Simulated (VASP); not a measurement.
Consider the following.

```yaml
crystal:
  lattice:
    - [2.97744, 0.00000, 0.00000]
    - [0.00000, 3.01322, 0.00000]
    - [0.00000, 0.00000, 3.04792]
  atoms:
    - { symbol: Al, position: [0.50000, 0.50000, 0.50000] }
    - { symbol: Ru, position: [0.02545, 0.00000, 0.00000] }
```

All values below come from PBE GGA, VASP's PBE PAW potentials (set 64) (plane waves; VASP). Numerical set-up: 400 eV cut-off, 11×11×11 Γ-centred mesh, first-order Methfessel-Paxton smearing of 0.10 eV, potentials Al Ru_pv.

Predict the energy per atom (σ→0), pressure, largest force, band gap (on the k-mesh) with the smallest direct gap where there is one.

```yaml
band gap (on the k-mesh): none (metal, semimetal or under 0.01 eV)
energy per atom (σ→0): -7.112 eV/atom
pressure: -1.81 GPa
largest_force: 0.537 eV/Å
```

The compound is RuAl in the CsCl type structure. The cell was not relaxed at this level, atoms are displaced from their ideal sites. The electron count is odd and the run is not spin-polarised, which forces a metal.
